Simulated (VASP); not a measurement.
All values below come from PBE GGA, VASP's PBE PAW potentials (set 64) (plane waves; VASP 6.6.1).

The input files of a VASP run:

**KPOINTS**
```
k-points along high-symmetry lines
15
Line-mode
Reciprocal
  0.000000   0.000000   0.000000 ! GAMMA
  0.000000   0.500000   0.000000 ! X

  0.000000   0.500000   0.000000 ! X
  0.500000   0.500000   0.000000 ! M

  0.500000   0.500000   0.000000 ! M
  0.000000   0.000000   0.000000 ! GAMMA

  0.000000   0.000000   0.000000 ! GAMMA
  0.500000   0.500000   0.500000 ! R

  0.500000   0.500000   0.500000 ! R
  0.000000   0.500000   0.000000 ! X

  0.500000   0.500000   0.500000 ! R
  0.500000   0.500000   0.000000 ! M
```

**INCAR**
```
! general
SYSTEM  = RbAu
PREC    = Accurate
ENCUT   = 400
LREAL   = F
LASPH   = T
ICHARG  = 11

! electronic loop
EDIFF   = 1E-6
NELM    = 100
ALGO    = Normal
LMAXMIX = 6

! smearing
ISMEAR  = 0
SIGMA   = 0.05

! functional
GGA     = PE

! output
LWAVE   = F
LCHARG  = F
```

### POSCAR
```
RbAu
1
    4.1951010198     0.0000000000     0.0000000000
    0.0000000000     4.1951010198     0.0000000000
    0.0000000000     0.0000000000     4.1951010198
Rb Au
1 1
Direct
  0.5000000000   0.5000000000   0.5000000000
  0.0000000000   0.0000000000   0.0000000000
```

POTCAR, in this order: Rb_sv Au (PBE.64 set). Program: vasp_std. Read from the step before: CHGCAR.

Output

OUTCAR:
```
 ion  position               nearest neighbor table
   1  0.500  0.500  0.500-   2 3.63   2 3.63   2 3.63   2 3.63   2 3.63   2 3.63   2 3.63   2 3.63
  LATTYP: Found a simple cubic cell.
 ALAT       =     4.1951010198
 Subroutine PRICEL returns:
 Original cell was already a primitive cell.
 Subroutine GETGRP returns: Found 48 space group operations
The static configuration has the point symmetry O_h .
The dynamic configuration has the point symmetry O_h .
 Subroutine INISYM returns: Found 48 space group operations
   k-points           NKPTS =     90   k-points in BZ     NKDIM =     90   number of bands    NBANDS=     14
   number of dos      NEDOS =    301   number of ions     NIONS =      2
   total plane-waves  NPLWV =  21952
   dimension x,y,z NGX =    28 NGY =   28 NGZ =   28
   dimension x,y,z NGXF=    56 NGYF=   56 NGZF=   56
   ions per type =               1   1
   PREC   = accura    normal or accurate (medium, high low for compatibility)
   ISTART =      0    job   : 0-new  1-cont  2-samecut
   ICHARG =     11    charge: 1-file 2-atom 10-const
   ISPIN  =      1    spin polarized calculation?
   LNONCOLLINEAR =      F non collinear calculations
   LSORBIT =      F    spin-orbit coupling
   INIWAV =      1    electr: 0-lowe 1-rand  2-diag
   ENCUT  =  400.0 eV  29.40 Ry    5.42 a.u.   6.84  6.84  6.84*2*pi/ulx,y,z
   NELM   =    100;   NELMIN=  2; NELMDL= -5     # of ELM steps
...
```

### OSZICAR
```
       N       E                     dE             d eps       ncg     rms          rms(c)
DAV:   1     0.926405445180E+02    0.92641E+02   -0.80904E+03  2608   0.989E+02
DAV:   2    -0.413294964543E+00   -0.93054E+02   -0.88406E+02  3392   0.214E+02
DAV:   3    -0.442724837491E+01   -0.40140E+01   -0.40047E+01  3864   0.433E+01
DAV:   4    -0.451089046512E+01   -0.83642E-01   -0.83629E-01  3402   0.421E+00
DAV:   5    -0.451218081995E+01   -0.12904E-02   -0.12903E-02  3578   0.481E-01
DAV:   6    -0.451220333399E+01   -0.22514E-04   -0.22514E-04  3394   0.521E-02
DAV:   7    -0.451220367935E+01   -0.34536E-06   -0.34536E-06  3368   0.636E-03
   1 F= -.45122037E+01 E0= -.45122037E+01  d E =-.920116E-10
```

OUTCAR:
```
 val. band max:        1.5302104222   @ k =   0.5000   0.5000   0.5000

 cond. band min:       1.9405587403   @ k =   0.0000   0.5000   0.0000



 k-point     1 :       0.0000    0.0000    0.0000
  band No.  band energies     occupation
      1     -25.5073      2.00000
      2      -9.5023      2.00000
      3      -9.5023      2.00000
      4      -9.5023      2.00000
      5      -2.1006      2.00000
      6      -1.2466      2.00000
      7      -1.2466      2.00000
      8      -0.8202      2.00000
      9      -0.8202      2.00000
     10      -0.8202      2.00000
     11       6.2495      0.00000
     12       6.2495      0.00000
     13       7.7107      0.00000
     14       7.7107      0.00000

 k-point     2 :       0.0000    0.0357    0.0000
  band No.  band energies     occupation
      1     -25.5071      2.00000
      2      -9.5069      2.00000
      3      -9.5020      2.00000
      4      -9.5020      2.00000
      5      -2.0863      2.00000
      6      -1.2455      2.00000
      7      -1.2421      2.00000
      8      -0.8210      2.00000
      9      -0.8210      2.00000
     10      -0.8198      2.00000
     11       6.2063      0.00000
     12       6.2499      0.00000
     13       7.6670      0.00000
     14       7.6868      0.00000

 k-point     3 :       0.0000    0.0714    0.0000
  band No.  band energies     occupation
      1     -25.5064      2.00000
      2      -9.5204      2.00000
      3      -9.5012      2.00000
      4      -9.5012      2.00000
      5      -2.0435      2.00000
      6      -1.2424      2.00000
      7      -1.2286      2.00000
      8      -0.8235      2.00000
      9      -0.8235      2.00000
     10      -0.8187      2.00000
     11       6.0635      0.00000
     12       6.2509      0.00000
     13       7.5842      0.00000
     14       7.6187      0.00000

 k-point     4 :       0.0000    0.1071    0.0000
  band No.  band energies     occupation
      1     -25.5055      2.00000
...
```

The density is held fixed in this step, so its total energy and stress have no physical meaning. Unless said otherwise, spin-orbit coupling is left out, though it shifts the bands of the heavy elements here.

The structure comes from a computed database's RbAu entry (Pm-3m); how it stands against other phases isn't given here. It was relaxed first, which changed the volume by +7 %.
